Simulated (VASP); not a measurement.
Output of a VASP run:

### OUTCAR
```
 ion  position               nearest neighbor table
   1  0.000  0.000  0.000-   2 2.49   2 2.49   2 2.49   2 2.49   2 2.49   2 2.49
   2  0.500  0.500  0.500-   1 2.49   1 2.49   1 2.49   1 2.49   1 2.49   1 2.49
  LATTYP: Found a face centered cubic cell.
 ALAT       =     4.9776000000
 Subroutine PRICEL returns:
 Original cell was already a primitive cell.
 Subroutine GETGRP returns: Found 48 space group operations
The static configuration has the point symmetry O_h .
The dynamic configuration has the point symmetry O_h .
 Subroutine INISYM returns: Found 48 space group operations
 Subroutine IBZKPT returns following result:
 Found     29 irreducible k-points:

 Following reciprocal coordinates:
            Coordinates               Weight
  0.000000  0.000000  0.000000      1.000000
  0.125000  0.000000  0.000000      8.000000
  0.250000  0.000000  0.000000      8.000000
  0.375000  0.000000  0.000000      8.000000
  0.500000  0.000000  0.000000      4.000000
  0.125000  0.125000  0.000000      6.000000
  0.250000  0.125000  0.000000     24.000000
  0.375000  0.125000  0.000000     24.000000
  0.500000  0.125000  0.000000     24.000000
 -0.375000  0.125000  0.000000     24.000000
 -0.250000  0.125000  0.000000     24.000000
 -0.125000  0.125000  0.000000     12.000000
  0.250000  0.250000  0.000000      6.000000
  0.375000  0.250000  0.000000     24.000000
  0.500000  0.250000  0.000000     24.000000
 -0.375000  0.250000  0.000000     24.000000
 -0.250000  0.250000  0.000000     12.000000
  0.375000  0.375000  0.000000      6.000000
  0.500000  0.375000  0.000000     24.000000
 -0.375000  0.375000  0.000000     12.000000
  0.500000  0.500000  0.000000      3.000000
  0.375000  0.250000  0.125000     24.000000
  0.500000  0.250000  0.125000     48.000000
 -0.375000  0.250000  0.125000     24.000000
  0.500000  0.375000  0.125000     24.000000
 -0.375000  0.375000  0.125000     48.000000
 -0.250000  0.375000  0.125000     24.000000
 -0.375000  0.500000  0.125000     12.000000
 -0.250000  0.500000  0.250000      6.000000
   k-points           NKPTS =     29   k-points in BZ     NKDIM =     29   number of bands    NBANDS=     12
   number of dos      NEDOS =    301   number of ions     NIONS =      2
   total plane-waves  NPLWV =  21952
   dimension x,y,z NGX =    28 NGY =   28 NGZ =   28
   dimension x,y,z NGXF=    56 NGYF=   56 NGZF=   56
   ions per type =               1   1
   PREC   = accura    normal or accurate (medium, high low for compatibility)
   ISTART =      0    job   : 0-new  1-cont  2-samecut
   ICHARG =      2    charge: 1-file 2-atom 10-const
   ISPIN  =      1    spin polarized calculation?
   LNONCOLLINEAR =      F non collinear calculations
   LSORBIT =      F    spin-orbit coupling
   INIWAV =      1    electr: 0-lowe 1-rand  2-diag
   ENCUT  =  520.0 eV  38.22 Ry    6.18 a.u.   6.54  6.54  6.54*2*pi/ulx,y,z
   NELM   =    100;   NELMIN=  2; NELMDL= -5     # of ELM steps
   EDIFF  = 0.1E-05   stopping-criterion for ELM
   LREAL  =      F    real-space projection
   NLSPLINE    = F    spline interpolate recip. space projectors
   LMAXMIX     =    4 max onsite mixed and CHGCAR
   VOSKOWN=      0    Vosko Wilk Nusair interpolation
   EDIFFG = 0.1E-04   stopping-criterion for IOM
   NSW    =      0    number of steps for IOM
   NBLOCK =      1;   KBLOCK =      1    inner block; outer block
   IBRION =     -1    ionic relax: 0-MD 1-quasi-New 2-CG
   NFREE  =      0    steps in history (QN), initial steepest desc. (CG)
   ISIF   =      2    stress and relaxation
   ISYM   =      2    0-nonsym 1-usesym 2-fastsym
   TEIN   =    0.0    initial temperature
   TEBEG  =    0.0;   TEEND  =   0.0 temperature during run
   SMASS  =  -3.00    Nose mass-parameter (am)
   PSTRESS=    0.0 pullay stress
   NELECT =      16.0000    total number of electrons
   EFERMI =   0.00;   METHOD = LEGACY
   ISMEAR =     0;   SIGMA  =   0.05  broadening in eV -4-tet -1-fermi 0-gaus
   IALGO  =     38    algorithm
...
```

### OSZICAR
```
       N       E                     dE             d eps       ncg     rms          rms(c)
DAV:   1     0.536096827172E+02    0.53610E+02   -0.86265E+03   696   0.133E+03
DAV:   2    -0.186731026075E+02   -0.72283E+02   -0.66553E+02   884   0.245E+02
DAV:   3    -0.218208199777E+02   -0.31477E+01   -0.31246E+01   896   0.465E+01
DAV:   4    -0.219268049358E+02   -0.10598E+00   -0.10591E+00   976   0.768E+00
DAV:   5    -0.219278738245E+02   -0.10689E-02   -0.10688E-02   852   0.781E-01    0.281E+01
DAV:   6    -0.207425924232E+02    0.11853E+01   -0.37693E-01   820   0.448E+00    0.284E+01
DAV:   7    -0.182315986324E+02    0.25110E+01   -0.79258E+00   832   0.193E+01    0.303E+01
DAV:   8    -0.206610512960E+02   -0.24295E+01   -0.78799E+00   800   0.178E+01    0.153E+01
DAV:   9    -0.181933849531E+02    0.24677E+01   -0.10362E+01   808   0.216E+01    0.223E+00
DAV:  10    -0.182374756623E+02   -0.44091E-01   -0.56050E-01   932   0.573E+00    0.417E+00
DAV:  11    -0.182641744585E+02   -0.26699E-01   -0.23575E-02   944   0.104E+00    0.644E+00
DAV:  12    -0.182040066095E+02    0.60168E-01   -0.11766E-01   816   0.275E+00    0.103E+00
DAV:  13    -0.182005561647E+02    0.34504E-02   -0.14842E-02  1072   0.100E+00    0.143E+00
DAV:  14    -0.182011871726E+02   -0.63101E-03   -0.57032E-04   832   0.211E-01    0.131E+00
DAV:  15    -0.182011852436E+02    0.19290E-05   -0.27518E-05   908   0.511E-02    0.138E+00
DAV:  16    -0.182000637898E+02    0.11215E-02   -0.23792E-03   892   0.414E-01    0.503E-01
DAV:  17    -0.182000195172E+02    0.44273E-04   -0.22133E-04  1072   0.138E-01    0.278E-01
DAV:  18    -0.182000148373E+02    0.46799E-05   -0.40306E-06   820   0.183E-02    0.235E-01
DAV:  19    -0.182000010243E+02    0.13813E-04   -0.32743E-05   844   0.498E-02    0.933E-02
DAV:  20    -0.181999988002E+02    0.22242E-05   -0.86533E-06  1040   0.276E-02    0.280E-02
DAV:  21    -0.181999984887E+02    0.31148E-06   -0.36553E-07   384   0.617E-03
   1 F= -.18199998E+02 E0= -.18199998E+02  d E =-.208508E-06
```

### OUTCAR
```
------------------------ aborting loop because EDIFF is reached ----------------------------------------
  FORCE on cell =-STRESS in cart. coord.  units (eV):
  Direction    XX          YY          ZZ          XY          YZ          ZX
  --------------------------------------------------------------------------------------
  Total       -1.2225697     -1.2225697     -1.2225697      0.0000000      0.0000000      0.0000000
  in kB      -63.5307857    -63.5307857    -63.5307857      0.0000000      0.0000000      0.0000000
  external PRESSURE =     -63.5307857 kB  Pullay stress =       0.0000000 kB
  volume of cell :       30.83
      direct lattice vectors                 reciprocal lattice vectors
     0.000000000  2.488800000  2.488800000    -0.200900032  0.200900032  0.200900032
     2.488800000  0.000000000  2.488800000     0.200900032 -0.200900032  0.200900032
     2.488800000  2.488800000  0.000000000     0.200900032  0.200900032 -0.200900032
 POSITION                                       TOTAL-FORCE (eV/Angst)
 -----------------------------------------------------------------------------------
      0.00000      0.00000      0.00000         0.000000     -0.000000     -0.000000
      2.48880      2.48880      2.48880         0.000000      0.000000      0.000000
 -----------------------------------------------------------------------------------
    total drift:                                0.000000      0.000000      0.000000
  FREE ENERGIE OF THE ION-ELECTRON SYSTEM (eV)
  ---------------------------------------------------
  free  energy   TOTEN  =       -18.1999984887 eV

  energy  without entropy=      -18.1999982802  energy(sigma->0) =      -18.19999838
```
(Selected blocks of OUTCAR.)

POSCAR:
```
YN
1
    0.0000000000     2.4888000000     2.4888000000
    2.4888000000     0.0000000000     2.4888000000
    2.4888000000     2.4888000000     0.0000000000
Y N
1 1
Direct
  0.0000000000   0.0000000000   0.0000000000
  0.5000000000   0.5000000000   0.5000000000
```

Task: Write an INCAR and KPOINTS that could have produced this output.

Result: This is not unique; one that fits is the input of the run itself, PBE GGA, plane waves, VASP's PBE PAW potentials (set 64).

**KPOINTS**
```
Automatic mesh
0
Gamma
8 8 8
0 0 0
```

### INCAR
```
# general
SYSTEM  = YN
PREC    = Accurate
ENCUT   = 520
LREAL   = F   # projection in real space or not
LASPH   = T

# electronic loop
EDIFF   = 1E-6
NELM    = 100   # most electronic steps
ALGO    = Normal   # blocked Davidson
IMIX    = 4
AMIX    = 0.05
BMIX    = 3.0
LMAXMIX = 4   # l cut-off of mixed one-centre charges

# smearing
ISMEAR  = 0   # Gaussian
SIGMA   = 0.05   # width (eV)

# functional
GGA     = PE

# ions
ISIF    = 2   # forces and stress, cell fixed

# output
LWAVE   = F
LCHARG  = F
```

POTCAR, in this order: Y_sv N (PBE.64 set). Program: vasp_std.

The compound is YN in the rock salt structure. The cell was not relaxed at this level. The run is one of a series of settings (AMIX = 0.05, BMIX = 3.0, IMIX = 4 against the base run), some of them coarse on purpose.
